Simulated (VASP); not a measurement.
# Si25H6F4 in VASP: further runs

Si25H6F4 is run at these levels: PBE; tasks: single point.

Program: VASP 6.6.1. These are calculated values, not measurements. Logs are shortened: lines on timing, memory, paths and dates and some standing lists are left out, and cuts for length are marked.

### Step 1. The cell of the first run

The cell holds a slab with vacuum, 35 atoms: a = 11.519 Å, b = 7.679 Å, c = 18.419 Å, α = 90.00°, β = 90.00°, γ = 60.00°.

### Step 2. Single point, PBE

INCAR

```
SYSTEM = Si25H6F4
PREC = Accurate
ENCUT = 520
EDIFF = 1E-6
ISMEAR = 0
SIGMA = 0.05
LREAL = Auto
LASPH = .TRUE.
NELM = 120
ALGO = Normal
ISIF = 2
LWAVE = .FALSE.
LCHARG = .TRUE.
GGA = PE
LELF = .TRUE.
LVHAR = .TRUE.
NBANDS = 90
GGA_COMPAT = .FALSE.
NELMDL = -8
```

KPOINTS

```
regular mesh
0
G
  1 2 1
  0 0 0
```

POSCAR

```
Si25H6F4
1.0
   11.5187690000      0.0000000000      0.0000000000
    3.8395900000      6.6503650000      0.0000000000
    0.0000000000      0.0000000000     18.4187650000
H Si F
6 25 4
Direct
    0.1111111291      0.1666666416      0.0542925109
    0.4444444046      0.1666666416      0.0542925109
    0.7777778537      0.1666666416      0.0542925109
    0.1111111040      0.6666667168      0.0542925109
    0.4444443795      0.6666667168      0.0542925109
    0.7777778286      0.6666667168      0.0542925109
    0.1111111291      0.1666666416      0.1357310873
    0.4444444046      0.1666666416      0.1357310873
    0.7777778537      0.1666666416      0.1357310873
    0.1111111040      0.6666667168      0.1357310873
    0.4444443795      0.6666667168      0.1357310873
    0.7777778286      0.6666667168      0.1357310873
   -0.1066783053      0.3227057462      0.1807750954
    0.2186216543      0.3387842622      0.1794686017
    0.5545604738      0.3378751392      0.1754723512
   -0.1148385011      0.8400774995      0.1779513447
    0.2264317125      0.8240391317      0.1810982441
    0.5593094253      0.8224489934      0.1803037283
   -0.1486955812      0.4864053326      0.3179866294
    0.1835147181      0.4315466895      0.3038984427
    0.5260890292      0.4337504784      0.2975590383
   -0.1472804844      0.9323471719      0.3015281969
    0.1892401162      0.9762567919      0.3179188724
    0.5120524897      0.9862864670      0.3431950514
   -0.0475886527      0.1436423414      0.3005501726
    0.2878271339      0.1390652994      0.3773559736
    0.6436515495      0.1264279479      0.3649623631
   -0.0267946288      0.6236731367      0.3664293453
    0.2870151585      0.6339530236      0.3013487061
    0.6156155946      0.6592636645      0.2988431635
    0.3417379151      0.6872176189      0.5609049792
    0.2068747224      0.8953278504      0.5595014107
    0.3244065531      0.5285339978      0.5147174634
    0.4584470214      0.7126950175      0.5273841107
    0.3779084713      0.6111557787      0.6417251645
```

Potentials or basis: VASP PAW PBE potentials, release 64 (H, Si, F).

Launch:

```
> cat potpaw_PBE.64/H/POTCAR potpaw_PBE.64/Si/POTCAR potpaw_PBE.64/F/POTCAR > POTCAR
> mpirun -np 1 vasp_std > vasp.out
```

OUTCAR:

```text
SYSTEM = Si25H6F4
   PREC = Accurate
   ENCUT = 520
   EDIFF = 1E-6
   ISMEAR = 0
   LREAL = Auto
   LASPH = .TRUE.
   NELM = 120
   ISIF = 2
   GGA = PE
   NELMDL = -8

 ion  position               nearest neighbor table
   1  0.111  0.167  0.054-   7 1.50
   2  0.444  0.167  0.054-   8 1.50
   3  0.778  0.167  0.054-   9 1.50
   4  0.111  0.667  0.054-  10 1.50
   5  0.444  0.667  0.054-  11 1.50
   6  0.778  0.667  0.054-  12 1.50
   7  0.111  0.167  0.136-   1 1.50  13 2.33  14 2.36  17 2.43
   8  0.444  0.167  0.136-   2 1.50  15 2.35  14 2.39  18 2.43
   9  0.778  0.167  0.136-   3 1.50  16 2.31  13 2.34  15 2.34
  10  0.111  0.667  0.136-   4 1.50  14 2.32  17 2.35  16 2.38
  11  0.444  0.667  0.136-   5 1.50  15 2.31  17 2.33  18 2.33
  12  0.778  0.667  0.136-   6 1.50  18 2.33  16 2.36  13 2.43
  13  0.893  0.323  0.181-   7 2.33   9 2.34  12 2.43  25 2.51  19 2.76
  14  0.219  0.339  0.179-  10 2.32   7 2.36  20 2.37   8 2.39
  15  0.555  0.338  0.175-  11 2.31  21 2.34   9 2.34   8 2.35
  16  0.885  0.840  0.178-   9 2.31  12 2.36  22 2.36  10 2.38
  17  0.226  0.824  0.181-  11 2.33  10 2.35   7 2.43  29 2.55  23 2.72
  18  0.559  0.822  0.180-  12 2.33  11 2.33   8 2.43  30 2.44
  19  0.851  0.486  0.318-  25 2.31  28 2.31  30 2.38  13 2.76
  20  0.184  0.432  0.304-  26 2.37  14 2.37  29 2.39  28 2.41
  21  0.526  0.434  0.298-  15 2.34  29 2.39  27 2.40  30 2.42
  22  0.853  0.932  0.302-  16 2.36  28 2.38  27 2.41  25 2.41
  23  0.189  0.976  0.318-  29 2.30  26 2.34  25 2.39  17 2.72
  24  0.512  0.986  0.343-  27 2.29  30 2.32  26 2.33
  25  0.952  0.144  0.301-  19 2.31  23 2.39  22 2.41  13 2.51
  26  0.288  0.139  0.377-  24 2.33  23 2.34  20 2.37
  27  0.644  0.126  0.365-  24 2.29  21 2.40  22 2.41
  28  0.973  0.624  0.366-  19 2.31  22 2.38  20 2.41
  29  0.287  0.634  0.301-  23 2.30  20 2.39  21 2.39  17 2.55
  30  0.616  0.659  0.299-  24 2.32  19 2.38  21 2.42  18 2.44
  31  0.342  0.687  0.561-  32 1.58  35 1.58  34 1.58  33 1.58
  32  0.207  0.895  0.560-  31 1.58
  33  0.324  0.529  0.515-  31 1.58
  34  0.458  0.713  0.527-  31 1.58
  35  0.378  0.611  0.642-  31 1.58

  LATTYP: Found a simple monoclinic cell.
 ALAT       =     7.6791800344
 B/A-ratio  =     2.3985327753
 C/A-ratio  =     1.3228755546
 COS(beta)  =    -0.1889823052

  Lattice vectors:

 A1 = (   3.8395900000,   6.6503650000,   0.0000000000)
 A2 = (   0.0000000000,   0.0000000000,  18.4187650000)
 A3 = (   7.6791790000,  -6.6503650000,   0.0000000000)

Analysis of symmetry for initial positions (statically):
=====================================================================
 Subroutine PRICEL returns:
 Original cell was already a primitive cell.

 Routine SETGRP: Setting up the symmetry group for a
 simple monoclinic supercell.

 Subroutine GETGRP returns: Found  1 space group operations
 (whereof  1 operations were pure point group operations)
 out of a pool of  4 trial point group operations.

The static configuration has the point symmetry C_1 .

Analysis of symmetry for dynamics (positions and initial velocities):
=====================================================================
 Subroutine PRICEL returns:
 Original cell was already a primitive cell.

 Routine SETGRP: Setting up the symmetry group for a
 simple monoclinic supercell.

 Subroutine GETGRP returns: Found  1 space group operations
 (whereof  1 operations were pure point group operations)
 out of a pool of  4 trial point group operations.

The dynamic configuration has the point symmetry C_1 .

 Subroutine INISYM returns: Found  1 space group operations
 (whereof  1 operations are pure point group operations),
 and found     1 'primitive' translations

----------------------------------------------------------------------------------------

                                     Primitive cell

  volume of cell :    1410.9514

  direct lattice vectors                    reciprocal lattice vectors
    11.518769000  0.000000000  0.000000000     0.086814832 -0.050122567  0.000000000
     3.839590000  6.650365000  0.000000000     0.000000000  0.150367687  0.000000000
     0.000000000  0.000000000 18.418765000     0.000000000  0.000000000  0.054292457

  length of vectors
    11.518769000  7.679180034 18.418765000     0.100245134  0.150367687  0.054292457

  position of ions in fractional coordinates (direct lattice)
     0.111111129  0.166666642  0.054292511
     0.444444405  0.166666642  0.054292511
     0.777777854  0.166666642  0.054292511
     0.111111104  0.666666717  0.054292511
     0.444444379  0.666666717  0.054292511
     0.777777829  0.666666717  0.054292511
[... 27 lines left out ...]
     0.458447021  0.712695018  0.527384111
     0.377908471  0.611155779  0.641725165

  ion indices of the primitive-cell ions
   primitive index   ion index
                 1           1
                 2           2
                 3           3
                 4           4
                 5           5
                 6           6
[... 27 lines left out ...]
                34          34
                35          35

----------------------------------------------------------------------------------------

 KPOINTS: regular mesh

Automatic generation of k-mesh.
 Grid dimensions read from file:
 generate k-points for:    1    2    1

 Generating k-lattice:

  Cartesian coordinates                     Fractional coordinates (reciprocal lattice)
     0.086814832 -0.050122567  0.000000000     1.000000000  0.000000000  0.000000000
     0.000000000  0.075183843  0.000000000     0.000000000  0.500000000  0.000000000
     0.000000000  0.000000000  0.054292457     0.000000000  0.000000000  1.000000000

  Length of vectors
     0.100245134  0.075183843  0.054292457

  Shift w.r.t. Gamma in fractional coordinates (k-lattice)
     0.000000000  0.000000000  0.000000000

 Subroutine IBZKPT returns following result:
 ===========================================

 Found      2 irreducible k-points:

 Following reciprocal coordinates:
            Coordinates               Weight
  0.000000  0.000000  0.000000      1.000000
  0.000000  0.500000  0.000000      1.000000
   k-points           NKPTS =      2   k-points in BZ     NKDIM =      2   number of bands    NBANDS=     90
   number of dos      NEDOS =    301   number of ions     NIONS =     35
   total plane-waves  NPLWV = 756000
   dimension x,y,z NGX =    90 NGY =   60 NGZ =  140
   dimension x,y,z NGXF=   180 NGYF=  120 NGZF=  280
   ions per type =               6  25   4
   NGX,Y,Z   is equivalent  to a cutoff of  12.99, 12.99, 12.64 a.u.
   NGXF,Y,Z  is equivalent  to a cutoff of  25.98, 25.98, 25.27 a.u.
 SYSTEM =  Si25H6F4
   PREC   = accura    normal or accurate (medium, high low for compatibility)
   ISTART =      0    job   : 0-new  1-cont  2-samecut
   ICHARG =      2    charge: 1-file 2-atom 10-const
   ISPIN  =      1    spin polarized calculation?
   LNONCOLLINEAR =      F non collinear calculations
   LSORBIT =      F    spin-orbit coupling
   LASPH  =      T    aspherical Exc in radial PAW
   ENCUT  =  520.0 eV  38.22 Ry    6.18 a.u.  21.42 14.28 34.25*2*pi/ulx,y,z
   NELM   =    120;   NELMIN=  2; NELMDL= -8     # of ELM steps
   EDIFF  = 0.1E-05   stopping-criterion for ELM
   LREAL  =      T    real-space projection
   EDIFFG = 0.1E-04   stopping-criterion for IOM
   NSW    =      0    number of steps for IOM
   IBRION =     -1    ionic relax: 0-MD 1-quasi-New 2-CG
   NFREE  =      0    steps in history (QN), initial steepest desc. (CG)
   ISIF   =      2    stress and relaxation
   ISYM   =      2    0-nonsym 1-usesym 2-fastsym
   POTIM  = 0.5000    time-step for ionic-motion
   TEBEG  =    0.0;   TEEND  =   0.0 temperature during run
   PSTRESS=    0.0 pullay stress
   NELECT =     134.0000    total number of electrons
   NUPDOWN=      -1.0000    fix difference up-down
   EMIN   =  10.00;   EMAX   =-10.00  energy-range for DOS
   EFERMI =   0.00;   METHOD = LEGACY
   ISMEAR =     0;   SIGMA  =   0.05  broadening in eV -4-tet -1-fermi 0-gaus
   EFERMI_NEDOS =   21; number of points for ismear=-14 and -15
   IALGO  =     38    algorithm
   IMIX   =      4    mixing-type and parameters
     AMIX     =   0.40;   BMIX     =  1.00
     AMIX_MAG =   1.60;   BMIX_MAG =  1.00
  volume/ion in A,a.u.               =      40.31       272.04
  Fermi-wavevector in a.u.,A,eV,Ry     =   0.746917  1.411469  7.590489  0.557885
  Thomas-Fermi vector in A             =   1.842850
   LORBIT       =      0    0 simple, 1 ext, 2 COOP (PROOUT), +10 PAW based schemes
   GGA     = PE    functional components
   LHFCALC =     F    Hartree Fock is set to
   AEXX    =    0.0000 exact exchange contribution
   IVDW    =     0    specifies the selected vdW correction
   LEPSILON=     F    determine dielectric tensor
   LRPA    =     F    only Hartree local field effects (RPA)
 non-spin polarized calculation
 Gauss-broadening in eV      SIGMA  =   0.05
  energy-cutoff  :      520.00
  volume of cell :     1410.95
 maximum number of plane-waves:     38046
 NGX is ok and might be reduce to    90
   NGX = 43   NGY = 29   NGZ = 69

 number of electron     134.0000010 magnetization

 Free energy of the ion-electron system (eV)
  ---------------------------------------------------
  ext. energy  EPLUGINS =         0.00000000
  ---------------------------------------------------
  free energy    TOTEN  =      -169.60846048 eV

  energy without entropy =     -169.60846048  energy(sigma->0) =     -169.60846048

 E-fermi :  -0.6197     XC(G=0):  -4.6630

 val. band max:       -0.9246181607   @ k =   0.0000   0.0000   0.0000
 cond. band min:      -0.1872469425   @ k =   0.0000   0.0000   0.0000
 fundamental gap:      0.7373712183
 Fermi energy:        -0.6196665664

 k-point     1 :       0.0000    0.0000    0.0000
  band No.  band energies     occupation
      1     -27.6732      2.00000
      2     -26.7751      2.00000
      3     -26.7606      2.00000
      4     -26.7499      2.00000
      5     -12.3766      2.00000
      6     -11.2182      2.00000
[... 71 lines left out ...]
     78       1.4354      0.00000
     79       1.6197      0.00000

 k-point     2 :       0.0000    0.5000    0.0000
  band No.  band energies     occupation
      1     -27.6732      2.00000
      2     -26.7752      2.00000
      3     -26.7607      2.00000
      4     -26.7500      2.00000
      5     -11.7741      2.00000
      6     -11.7181      2.00000
[... 71 lines left out ...]
     78       1.7350      0.00000
     79       1.8532      0.00000
 [bands above 79 left out]

------------------------ aborting loop because EDIFF is reached ----------------------------------------

  FORCE on cell =-STRESS in cart. coord.  units (eV):
  Direction    XX          YY          ZZ          XY          YZ          ZX
  --------------------------------------------------------------------------------------
  -------------------------------------------------------------------------------------
  Total        4.8348379     -7.3542579      0.8992699     -0.3573622     -0.4609160     -0.2736474
  in kB        5.4901024     -8.3509787      1.0211478     -0.4057955     -0.5233838     -0.3107347
  external PRESSURE =      -0.6132429 kB  Pullay stress =       0.0000000 kB

 VOLUME and BASIS-vectors are now :
 -----------------------------------------------------------------------------
  energy-cutoff  :      520.00
  volume of cell :     1410.95
      direct lattice vectors                 reciprocal lattice vectors
    11.518769000  0.000000000  0.000000000     0.086814832 -0.050122567  0.000000000
     3.839590000  6.650365000  0.000000000     0.000000000  0.150367687  0.000000000
     0.000000000  0.000000000 18.418765000     0.000000000  0.000000000  0.054292457

 POSITION                                       TOTAL-FORCE (eV/Angst)
 -----------------------------------------------------------------------------------
      1.91979      1.10839      1.00000         0.070163     -0.131813     -0.077478
      5.75938      1.10839      1.00000        -0.057932     -0.161092     -0.022680
      9.59898      1.10839      1.00000         0.055461      0.232567     -0.137344
      3.83959      4.43358      1.00000         0.002046      0.233870     -0.094702
      7.67918      4.43358      1.00000        -0.019639      0.256470     -0.146541
     11.51877      4.43358      1.00000         0.114111     -0.182947     -0.087012
[... 27 lines left out ...]
      8.01720      4.73968      9.71376         0.200412      0.017023     -0.085949
      6.69963      4.06441     11.81978         0.008821     -0.071170      0.207077
 -----------------------------------------------------------------------------------
    total drift:                                0.004640      0.006314      0.000505

  FREE ENERGIE OF THE ION-ELECTRON SYSTEM (eV)
  ---------------------------------------------------
  free  energy   TOTEN  =      -169.6084604840 eV

  energy  without entropy=     -169.6084604840  energy(sigma->0) =     -169.60846048
```

It took 16 min on 1 thread of Oxide Virtual Turin-like, shared host; peak memory 1.4 GiB.

Results:

```yaml
Free_energy: -169.6085 eV
Largest_force: 1.042 eV/Å
Band_gap_on_the_k_mesh: 0.74 eV
```

Forces in eV/Å, atoms in the order of the input:
```
H    0.070 -0.132 -0.077
H   -0.058 -0.161 -0.023
H    0.055  0.233 -0.137
H    0.002  0.234 -0.095
H   -0.020  0.256 -0.147
H    0.114 -0.183 -0.087
Si   0.184 -0.221  0.460
Si  -0.102  0.003  1.037
Si  -0.151  0.120 -0.429
Si  -0.269  0.124 -0.092
Si   0.061 -0.076 -0.739
Si   0.108 -0.187  0.392
Si   0.003  0.002 -0.004
Si   0.007  0.000 -0.003
Si  -0.002  0.001 -0.004
Si  -0.001  0.003 -0.003
Si   0.004  0.008 -0.005
Si   0.002 -0.003 -0.008
Si   0.000 -0.006 -0.006
Si  -0.007  0.004 -0.006
Si   0.004  0.002 -0.007
Si   0.011 -0.002 -0.002
Si  -0.011 -0.006 -0.020
Si  -0.003 -0.010 -0.004
Si  -0.010  0.002  0.001
Si   0.004  0.003  0.007
Si   0.002  0.002  0.004
Si  -0.008  0.002 -0.006
Si   0.008 -0.011  0.004
Si   0.005  0.000  0.001
Si   0.020  0.005 -0.006
F   -0.115  0.189  0.007
F   -0.113 -0.141 -0.125
F    0.200  0.017 -0.086
F    0.009 -0.071  0.207
```

Levels at points of the mesh, in eV from the valence-band top:
```
           k point  band 63  band 64  band 65  band 66  band 67  band 68  band 69  band 70  band 71  band 72
(0.00, 0.00, 0.00)    -0.61    -0.43    -0.30    -0.17     0.00     0.74     0.99     1.37     1.63     1.74
(0.00, 0.50, 0.00)    -0.84    -0.71    -0.64    -0.28    -0.02     0.77     1.11     1.18     1.66     1.83
```

Caveat: the k points lie up to 0.57 Å⁻¹ apart; there is no dipole correction, which matters where the two faces differ.

### Step 3. Single point, PBE

INCAR, as its differences from that of step 2:

```diff
@@ -12,6 +12,4 @@
 LWAVE = .FALSE.
-LCHARG = .TRUE.
+LCHARG = .FALSE.
 GGA = PE
-LELF = .TRUE.
-LVHAR = .TRUE.
 NBANDS = 90
```

KPOINTS is that of step 2.

POSCAR

```
Si25H6F4
1.0
   11.5187690000      0.0000000000      0.0000000000
    3.8395900000      6.6503650000      0.0000000000
    0.0000000000      0.0000000000     18.4187650000
H Si F
6 25 4
Direct
    0.1111111291      0.1666666416      0.0542925109
    0.4444444046      0.1666666416      0.0542925109
    0.7777778537      0.1666666416      0.0542925109
    0.1111111040      0.6666667168      0.0542925109
    0.4444443795      0.6666667168      0.0542925109
    0.7777778286      0.6666667168      0.0542925109
    0.1111111291      0.1666666416      0.1357310873
    0.4444444046      0.1666666416      0.1357310873
    0.7777778537      0.1666666416      0.1357310873
    0.1111111040      0.6666667168      0.1357310873
    0.4444443795      0.6666667168      0.1357310873
    0.7777778286      0.6666667168      0.1357310873
   -0.1066185875      0.3225601903      0.1809662048
    0.2187522848      0.3385778074      0.1787609538
    0.5547097316      0.3372807357      0.1749658568
   -0.1145868290      0.8393495695      0.1777491053
    0.2265341758      0.8244245241      0.1805529850
    0.5597251544      0.8217060267      0.1812227910
   -0.1440043961      0.4772721497      0.3171803864
    0.1833117469      0.4301314289      0.3027615044
    0.5306067414      0.4224384677      0.2975893335
   -0.1447655271      0.9259500794      0.3016178338
    0.1932356327      0.9656534641      0.3118894779
    0.5188779745      0.9771513293      0.3375381031
   -0.0445250114      0.1352241569      0.3002008007
    0.2949624326      0.1272830890      0.3688012741
    0.6486571540      0.1182449384      0.3676444648
   -0.0246481220      0.6180547985      0.3671821102
    0.2918494290      0.6228385961      0.3019897371
    0.6207062443      0.6468425417      0.2985740901
    0.2985182059      0.7915703875      0.5273414911
    0.1611540743      0.9829764231      0.5061720479
    0.3200914533      0.6087692931      0.4782895596
    0.4210548314      0.8268895016      0.5165941365
    0.2912470475      0.7423541415      0.6097182412
```

Potentials or basis: VASP PAW PBE potentials, release 64 (H, Si, F).

Launch:

```
> cat potpaw_PBE.64/H/POTCAR potpaw_PBE.64/Si/POTCAR potpaw_PBE.64/F/POTCAR > POTCAR
> mpirun -np 1 vasp_std > vasp.out
```

Wall time 27 min (1 thread of Oxide Virtual Turin-like, shared host); peak memory 1.4 GiB.

The run converged. Its results:

| Item | Value |
| --- | --- |
| Free energy | -169.5170 eV |
| Largest force | 0.997 eV/Å |
| Band gap on the k mesh | 0.70 eV (least direct gap 0.73 eV) |

Forces on the atoms (eV/Å):
```
H    0.062 -0.111 -0.082
H   -0.063 -0.186 -0.026
H    0.071  0.222 -0.137
H    0.021  0.263 -0.104
H   -0.006  0.258 -0.141
H    0.093 -0.175 -0.093
Si   0.155 -0.211  0.318
Si  -0.110 -0.040  0.990
Si  -0.133  0.062 -0.448
Si  -0.305  0.130 -0.155
Si   0.106 -0.098 -0.668
Si   0.129 -0.213  0.353
Si   0.000  0.003 -0.004
Si  -0.002  0.002 -0.006
Si   0.002 -0.001 -0.001
Si   0.002  0.003 -0.002
Si   0.000 -0.003  0.002
Si   0.000 -0.003 -0.008
Si  -0.003  0.011 -0.003
Si   0.004  0.013 -0.018
Si   0.003  0.010 -0.004
Si   0.002  0.010 -0.001
Si   0.003  0.022  0.017
Si   0.006  0.012  0.006
Si  -0.002  0.009  0.003
Si   0.013  0.037  0.008
Si  -0.002  0.014 -0.011
Si   0.008  0.014 -0.008
Si   0.004  0.020 -0.035
Si   0.005  0.017 -0.002
Si  -0.051  0.033  0.046
F   -0.099  0.166 -0.005
F   -0.058 -0.204 -0.058
F    0.193  0.040  0.011
F   -0.047 -0.127  0.266
```

Levels at points of the mesh, in eV from the valence-band top:
```
           k point  band 65  band 66  band 67  band 68  band 69  band 70
(0.00, 0.00, 0.00)    -0.29    -0.18    -0.04     0.70     0.94     1.29
(0.00, 0.50, 0.00)    -0.57    -0.30     0.00     0.75     1.07     1.19
```

Caveat: the k points lie up to 0.57 Å⁻¹ apart; there is no dipole correction, which matters where the two faces differ.

[end of part 1 of 2]
